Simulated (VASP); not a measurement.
Output of a VASP run:

**OSZICAR**
```
       N       E                     dE             d eps       ncg     rms          rms(c)
DAV:   1     0.194075244037E+03    0.19408E+03   -0.13320E+04   576   0.194E+03
DAV:   2     0.105830745391E+02   -0.18349E+03   -0.18194E+03   582   0.404E+02
DAV:   3    -0.708471231636E+01   -0.17668E+02   -0.17600E+02   630   0.141E+02
DAV:   4    -0.764719556343E+01   -0.56248E+00   -0.56215E+00   656   0.277E+01
DAV:   5    -0.766844897490E+01   -0.21253E-01   -0.21253E-01   792   0.478E+00    0.328E+00
DAV:   6    -0.762447176280E+01    0.43977E-01   -0.30187E-02   690   0.237E+00    0.193E+00
DAV:   7    -0.760325272284E+01    0.21219E-01   -0.54734E-02   616   0.260E+00    0.175E-01
DAV:   8    -0.760524878542E+01   -0.19961E-02   -0.57730E-03   612   0.960E-01    0.597E-02
DAV:   9    -0.760567689167E+01   -0.42811E-03   -0.62757E-04   676   0.175E-01    0.179E-02
DAV:  10    -0.760568899475E+01   -0.12103E-04   -0.37120E-05   648   0.556E-02    0.584E-03
DAV:  11    -0.760569340713E+01   -0.44124E-05   -0.85352E-06   474   0.224E-02    0.168E-03
DAV:  12    -0.760569342738E+01   -0.20253E-07   -0.39450E-07   406   0.874E-03
   1 F= -.76056934E+01 E0= -.76056934E+01  d E =0.000000E+00
```

### OUTCAR
```
------------------------ aborting loop because EDIFF is reached ----------------------------------------
  FORCE on cell =-STRESS in cart. coord.  units (eV):
  Direction    XX          YY          ZZ          XY          YZ          ZX
  --------------------------------------------------------------------------------------
  Total        1.3614411      1.3614411      1.3614411     -0.0000000      0.0000000     -0.0000000
  in kB       31.9327353     31.9327353     31.9327353     -0.0000000      0.0000000     -0.0000000
  external PRESSURE =      31.9327353 kB  Pullay stress =       0.0000000 kB
  volume of cell :       68.31
      direct lattice vectors                 reciprocal lattice vectors
     0.000000000  3.244500000  3.244500000    -0.154106950  0.154106950  0.154106950
     3.244500000  0.000000000  3.244500000     0.154106950 -0.154106950  0.154106950
     3.244500000  3.244500000  0.000000000     0.154106950  0.154106950 -0.154106950
 POSITION                                       TOTAL-FORCE (eV/Angst)
 -----------------------------------------------------------------------------------
      0.00000      0.00000      0.00000         0.000000      0.000000      0.000000
      1.62225      1.62225      1.62225        -0.000000     -0.000000     -0.000000
 -----------------------------------------------------------------------------------
    total drift:                                0.000000      0.000000      0.000000
  FREE ENERGIE OF THE ION-ELECTRON SYSTEM (eV)
  ---------------------------------------------------
  free  energy   TOTEN  =        -7.6056934274 eV

  energy  without entropy=       -7.6056934274  energy(sigma->0) =       -7.60569343
```
(Selected blocks of OUTCAR.)

**POSCAR**
```
Sn
1
    0.0000000000     3.2445000000     3.2445000000
    3.2445000000     0.0000000000     3.2445000000
    3.2445000000     3.2445000000     0.0000000000
Sn
2
Direct
  0.0000000000   0.0000000000   0.0000000000
  0.2500000000   0.2500000000   0.2500000000
```

Problem. Write an INCAR and KPOINTS that could have produced this output.

Solution. One answer among several that fit: the input of the run itself, PBE GGA, plane waves, VASP's PBE PAW potentials (set 64).

### KPOINTS
```
Automatic mesh
0
Gamma
6 6 6
0 0 0
```

**INCAR**
```
SYSTEM  =  Sn
PREC  =  Accurate; ENCUT  =  400; LREAL  =  .FALSE.
LASPH  =  .TRUE.
EDIFF  =  1E-6; NELM  =  100; ALGO  =  Normal
LMAXMIX  =  4
ISMEAR  =  -4
GGA  =  PE
ISIF  =  2
LWAVE  =  .FALSE.; LCHARG  =  .FALSE.
```

POTCAR, in this order: Sn_d (PBE.64 set). Program: vasp_std.

The compound is Sn in the diamond structure, grey tin, stable below 13 °C. The cell was not relaxed at this level. The run is one of a series of settings (ISMEAR = -4, SIGMA removed against the base run), some of them coarse on purpose.
